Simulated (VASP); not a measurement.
# NaSc (P4/mmm) in VASP: further runs

The runs below take NaSc through single point, with PBEsol.

Everything below comes from runs of VASP 6.6.1. Logs are shortened: lines on timing, memory, paths and dates and some standing lists are left out, and cuts for length are marked.

### 1 The cell of the first run

Symmetry: P4/mmm, No. 123, tetragonal system. The conventional cell has a = 3.031 Å, b = 3.031 Å, c = 5.889 Å, α = 90.00°, β = 90.00°, γ = 90.00°. Within 4.0 Å of Sc (site symmetry 4/mmm) lie 4 Sc at 3.03 Å and 8 Na at 3.64 Å. Na (site symmetry 4/mmm) has 4 Na at 3.03 Å and 8 Sc at 3.64 Å within 4.0 Å.

### 2 Single point, PBEsol

INCAR reads:

```
SYSTEM = NaSc
PREC     = Accurate       ! precision mode
ENCUT    = 520            ! plane-wave cutoff, eV
EDIFF    = 1E-7           ! SCF threshold, eV
ISMEAR   = 1              ! smearing method
SIGMA    = 0.05           ! smearing width, eV
LREAL    = .FALSE.        ! projectors in reciprocal space
LASPH    = .TRUE.         ! aspherical terms in the spheres
NELM     = 100            ! most SCF steps
ALGO     = Normal         ! electronic algorithm
ISIF     = 2              ! what is computed and relaxed
LWAVE    = .FALSE.        ! write WAVECAR
LCHARG   = .FALSE.        ! write CHGCAR
GGA      = PS             ! functional
NBANDS   = 26             ! bands
```

KPOINTS reads:

```
Automatic mesh
0
G
  5 5 5
  0 0 0
```

POSCAR reads:

```
NaSc
1.0
    5.8886824607      0.0000000000      0.0000000000
    0.0000000000      4.2861846489      0.0000000000
    0.0000000000      0.0000000000      4.2861846489
Sc Na
2 2
Direct
    0.0000000000      0.0000000000      0.0000000000
    0.0000000000      0.5000000000      0.5000000000
    0.5000000000      0.0000000000      0.5000000000
    0.5000000000      0.5000000000      0.0000000000
```

Potentials or basis: VASP PAW PBE potentials, release 64 (Sc_sv, Na_pv).

Command:

```console
> cat potpaw_PBE.64/Sc_sv/POTCAR potpaw_PBE.64/Na_pv/POTCAR > POTCAR
> mpirun -np 1 vasp_std > vasp.out
```

OUTCAR:

```text
SYSTEM = NaSc
   PREC = Accurate
   ENCUT = 520
   EDIFF = 1E-7
   ISMEAR = 1
   LREAL = .FALSE.
   LASPH = .TRUE.
   NELM = 100
   ISIF = 2
   GGA = PS

 ion  position               nearest neighbor table
   1  0.000  0.000  0.000-   2 3.03   2 3.03   2 3.03   2 3.03
   2  0.000  0.500  0.500-   1 3.03   1 3.03   1 3.03   1 3.03
   3  0.500  0.000  0.500-
   4  0.500  0.500  0.000-

  LATTYP: Found a simple tetragonal cell.
 ALAT       =     4.2861846489
 C/A-ratio  =     1.3738751228

  Lattice vectors:

 A1 = (   0.0000000000,   4.2861846489,   0.0000000000)
 A2 = (   0.0000000000,   0.0000000000,   4.2861846489)
 A3 = (   5.8886824607,   0.0000000000,   0.0000000000)

Analysis of symmetry for initial positions (statically):
=====================================================================
 Subroutine PRICEL returns following result:

  LATTYP: Found a simple tetragonal cell.
 ALAT       =     3.0307902307
 C/A-ratio  =     1.9429528316

  Lattice vectors:

 A1 = (   0.0000000000,   2.1430923244,  -2.1430923244)
 A2 = (   0.0000000000,   2.1430923244,   2.1430923244)
 A3 = (   5.8886824607,   0.0000000000,   0.0000000000)

   2 primitive cells build up your supercell.

 Routine SETGRP: Setting up the symmetry group for a
 simple tetragonal supercell.

 Subroutine GETGRP returns: Found 16 space group operations
 (whereof 16 operations were pure point group operations)
 out of a pool of 16 trial point group operations.

The static configuration has the point symmetry D_4h.

Analysis of symmetry for dynamics (positions and initial velocities):
=====================================================================
 Subroutine PRICEL returns following result:

  LATTYP: Found a simple tetragonal cell.
 ALAT       =     3.0307902307
 C/A-ratio  =     1.9429528316

  Lattice vectors:

 A1 = (   0.0000000000,   2.1430923244,  -2.1430923244)
 A2 = (   0.0000000000,   2.1430923244,   2.1430923244)
 A3 = (   5.8886824607,   0.0000000000,   0.0000000000)

   2 primitive cells build up your supercell.

 Routine SETGRP: Setting up the symmetry group for a
[... 91 lines left out ...]
   ISTART =      0    job   : 0-new  1-cont  2-samecut
   ICHARG =      2    charge: 1-file 2-atom 10-const
   ISPIN  =      1    spin polarized calculation?
   LNONCOLLINEAR =      F non collinear calculations
   LSORBIT =      F    spin-orbit coupling
   LASPH  =      T    aspherical Exc in radial PAW
   ENCUT  =  520.0 eV  38.22 Ry    6.18 a.u.  10.95  7.97  7.97*2*pi/ulx,y,z
   NELM   =    100;   NELMIN=  2; NELMDL= -5     # of ELM steps
   EDIFF  = 0.1E-06   stopping-criterion for ELM
   LREAL  =      F    real-space projection
   EDIFFG = 0.1E-05   stopping-criterion for IOM
   NSW    =      0    number of steps for IOM
   IBRION =     -1    ionic relax: 0-MD 1-quasi-New 2-CG
   NFREE  =      0    steps in history (QN), initial steepest desc. (CG)
   ISIF   =      2    stress and relaxation
   ISYM   =      2    0-nonsym 1-usesym 2-fastsym
   POTIM  = 0.5000    time-step for ionic-motion
   TEBEG  =    0.0;   TEEND  =   0.0 temperature during run
   PSTRESS=    0.0 pullay stress
   NELECT =      36.0000    total number of electrons
   NUPDOWN=      -1.0000    fix difference up-down
   EMIN   =  10.00;   EMAX   =-10.00  energy-range for DOS
   EFERMI =   0.00;   METHOD = LEGACY
   ISMEAR =     1;   SIGMA  =   0.05  broadening in eV -4-tet -1-fermi 0-gaus
   EFERMI_NEDOS =   21; number of points for ismear=-14 and -15
   IALGO  =     38    algorithm
   IMIX   =      4    mixing-type and parameters
     AMIX     =   0.40;   BMIX     =  1.00
     AMIX_MAG =   1.60;   BMIX_MAG =  1.00
  volume/ion in A,a.u.               =      27.05       182.51
  Fermi-wavevector in a.u.,A,eV,Ry     =   1.134460  2.143818 17.510679  1.286999
  Thomas-Fermi vector in A             =   2.271164
   LORBIT       =      0    0 simple, 1 ext, 2 COOP (PROOUT), +10 PAW based schemes
   GGA     = PS    functional components
   LHFCALC =     F    Hartree Fock is set to
   AEXX    =    0.0000 exact exchange contribution
   IVDW    =     0    specifies the selected vdW correction
   LEPSILON=     F    determine dielectric tensor
   LRPA    =     F    only Hartree local field effects (RPA)
 non-spin polarized calculation
 Methfessel and Paxton  Order N= 1 SIGMA  =   0.05
  energy-cutoff  :      520.00
  volume of cell :      108.18
 maximum number of plane-waves:      2933
 NGX is ok and might be reduce to    48
   NGX = 21   NGY = 15   NGZ = 15

 number of electron      35.9999984 magnetization

 Free energy of the ion-electron system (eV)
  ---------------------------------------------------
  ext. energy  EPLUGINS =         0.00000000
  ---------------------------------------------------
  free energy    TOTEN  =       -14.21803958 eV

  energy without entropy =      -14.21598439  energy(sigma->0) =      -14.21735452

 E-fermi :   2.1410     XC(G=0):  -8.5199

 val. band max:        2.1336222715   @ k =   0.4000   0.2000   0.2000
 cond. band min:       2.1433174673   @ k =   0.2000   0.4000   0.4000
 fundamental gap:      0.0096951958
 Fermi energy:         2.1410053727

 k-point     1 :       0.0000    0.0000    0.0000
  band No.  band energies     occupation
      1     -47.5843      2.00000
      2     -47.4892      2.00000
      3     -26.4006      2.00000
      4     -26.4006      2.00000
      5     -26.3801      2.00000
      6     -26.2884      2.00000
[... 511 lines left out ...]
     25       4.4199      0.00000
     26       4.4996      0.00000

------------------------ aborting loop because EDIFF is reached ----------------------------------------

  FORCE on cell =-STRESS in cart. coord.  units (eV):
  Direction    XX          YY          ZZ          XY          YZ          ZX
  --------------------------------------------------------------------------------------
  -------------------------------------------------------------------------------------
  Total       -0.0163178      0.0293850      0.0293850      0.0000000      0.0000000      0.0000000
  in kB       -0.2416646      0.4351878      0.4351878      0.0000000      0.0000000      0.0000000
  external PRESSURE =       0.2095703 kB  Pullay stress =       0.0000000 kB

 VOLUME and BASIS-vectors are now :
 -----------------------------------------------------------------------------
  energy-cutoff  :      520.00
  volume of cell :      108.18
      direct lattice vectors                 reciprocal lattice vectors
     5.888682461  0.000000000  0.000000000     0.169817274  0.000000000  0.000000000
     0.000000000  4.286184649  0.000000000     0.000000000  0.233307727  0.000000000
     0.000000000  0.000000000  4.286184649     0.000000000  0.000000000  0.233307727

 POSITION                                       TOTAL-FORCE (eV/Angst)
 -----------------------------------------------------------------------------------
      0.00000      0.00000      0.00000        -0.000000     -0.000000     -0.000000
      0.00000      2.14309      2.14309        -0.000000     -0.000000     -0.000000
      2.94434      0.00000      2.14309         0.000000     -0.000000      0.000000
      2.94434      2.14309      0.00000         0.000000      0.000000     -0.000000
 -----------------------------------------------------------------------------------
    total drift:                                0.000000     -0.000000     -0.000000

  FREE ENERGIE OF THE ION-ELECTRON SYSTEM (eV)
  ---------------------------------------------------
  free  energy   TOTEN  =       -14.2180395797 eV

  energy  without entropy=      -14.2159843879  energy(sigma->0) =      -14.21735452
```

OSZICAR:

```text
N       E                     dE             d eps       ncg     rms          rms(c)
DAV:   1     0.492223917663E+03    0.49222E+03   -0.17173E+04   936   0.148E+03
DAV:   2     0.989432486315E+01   -0.48233E+03   -0.47637E+03  1080   0.567E+02
DAV:   3    -0.152462332717E+02   -0.25141E+02   -0.24739E+02  1450   0.164E+02
DAV:   4    -0.159928131767E+02   -0.74658E+00   -0.73748E+00  1432   0.265E+01
DAV:   5    -0.160212807822E+02   -0.28468E-01   -0.28416E-01  1528   0.495E+00    0.715E+00
DAV:   6    -0.144315315810E+02    0.15897E+01   -0.63268E+00  1436   0.169E+01    0.191E+00
DAV:   7    -0.142688550351E+02    0.16268E+00   -0.27266E-01  1332   0.369E+00    0.996E-01
DAV:   8    -0.142193973774E+02    0.49458E-01   -0.10042E-01  1382   0.202E+00    0.349E-01
DAV:   9    -0.142194281920E+02   -0.30815E-04   -0.15465E-02  1544   0.900E-01    0.248E-01
DAV:  10    -0.142180448289E+02    0.13834E-02   -0.52511E-03  1398   0.514E-01    0.511E-02
DAV:  11    -0.142181072034E+02   -0.62375E-04   -0.34311E-04  1480   0.165E-01    0.540E-02
DAV:  12    -0.142180400640E+02    0.67139E-04   -0.16989E-04  1406   0.913E-02    0.521E-03
DAV:  13    -0.142180397975E+02    0.26643E-06   -0.91178E-06  1536   0.175E-02    0.330E-03
DAV:  14    -0.142180395961E+02    0.20139E-06   -0.89681E-07  1320   0.847E-03    0.945E-04
DAV:  15    -0.142180395797E+02    0.16410E-07   -0.53339E-08   826   0.237E-03
   1 F= -.14218040E+02 E0= -.14217355E+02  d E =-.205519E-02
```

stdout:

```text
POSCAR found type information on POSCAR ScNa
 POSCAR found :  2 types and       4 ions
 scaLAPACK will be used
 -----------------------------------------------------------------------------
|                                                                             |
|                                                                             |
|     You enforced a specific xc type in the INCAR file but a different       |
|     I HOPE YOU KNOW WHAT YOU ARE DOING!                                     |
|                                                                             |
 -----------------------------------------------------------------------------

 LDA part: xc-table for (Slater+PW92), standard interpolation
 POSCAR, INCAR and KPOINTS ok, starting setup
 FFT: planning ... GRIDC
 FFT: planning ... GRID_SOFT
 FFT: planning ... GRID
 WAVECAR not read
 entering main loop
```

Run time: 18 s. Hardware: 1 thread of Intel Xeon 6975P-C (Granite Rapids), shared host; peak memory 0.22 GiB.

Results:

| Quantity | Value |
| --- | --- |
| Free energy | -14.2180 eV |
| Pressure | 0.0 GPa |
| Band gap on the k mesh | zero (bands 18 and 19 overlap by 0.30 eV) |

Caveat: the PAW data sets were made with another functional, which shifts forces and pressure a little.

### 3 Single point, PBEsol

INCAR reads:

```
ALGO = Normal ; EDIFF = 1E-6
ENCUT = 520 ; GGA = PS
ISIF = 2 ; ISMEAR = 1
LASPH = T ; LCHARG = F
LREAL = F ; LWAVE = F
NBANDS = 26 ; NELM = 80
PREC = Accurate ; SIGMA = 0.05
```

KPOINTS reads:

```
k-points
0
Gamma
  4 6 6
```

POSCAR reads:

```
NaSc
1.0
    5.8688598667      0.0000000000      0.0000000000
    0.0000000000      4.2919862950      0.0000000000
    0.0000000000      0.0000000000      4.2919862950
Sc Na
2 2
Direct
    0.0000000000      0.0000000000      0.0000000000
    0.0000000000      0.5000000000      0.5000000000
    0.5000000000      0.0000000000      0.5000000000
    0.5000000000      0.5000000000      0.0000000000
```

Potentials or basis: VASP PAW PBE potentials, release 64 (Sc_sv, Na_pv).

Command:

```console
> cat potpaw_PBE.64/Sc_sv/POTCAR potpaw_PBE.64/Na_pv/POTCAR > POTCAR
> mpirun -np 1 vasp_std > vasp.out
```

Run time: 27 s. Hardware: 1 thread of Intel Xeon 6975P-C (Granite Rapids), shared host; peak memory 0.24 GiB.

The run converged. Its results:

| Item | Value |
| --- | --- |
| Free energy | -14.2229 eV |
| Pressure | 0.0 GPa |
| Band gap on the k mesh | zero (bands 18 and 19 overlap by 0.24 eV) |

Levels at points of the mesh, in eV from the Fermi level:
```csv
k point,band 15,band 16,band 17,band 18,band 19,band 20,band 21,band 22
"(0.00, 0.00, 0.00)",-4.40,-1.11,-1.04,-0.18,-0.05,0.67,0.67,1.59
"(0.50, 0.00, 0.00)",-3.68,-2.70,-1.07,-0.18,0.35,0.56,0.56,2.10
"(0.00, 0.50, 0.00)",-2.27,-2.27,0.12,0.12,0.38,0.38,1.08,1.08
"(0.50, 0.50, 0.00)",-1.55,-1.55,-1.18,-1.18,1.10,1.10,1.18,1.18
"(0.00, 0.50, 0.50)",-0.99,-0.99,-0.33,-0.33,-0.08,-0.08,0.48,0.48
"(0.50, 0.50, 0.50)",-0.75,-0.75,-0.62,-0.62,0.50,0.50,0.93,0.93
```

Caveat: the PAW data sets were made with another functional, which shifts forces and pressure a little.

The gap in the log of VASP goes by the Fermi energy; the results here count the filled bands.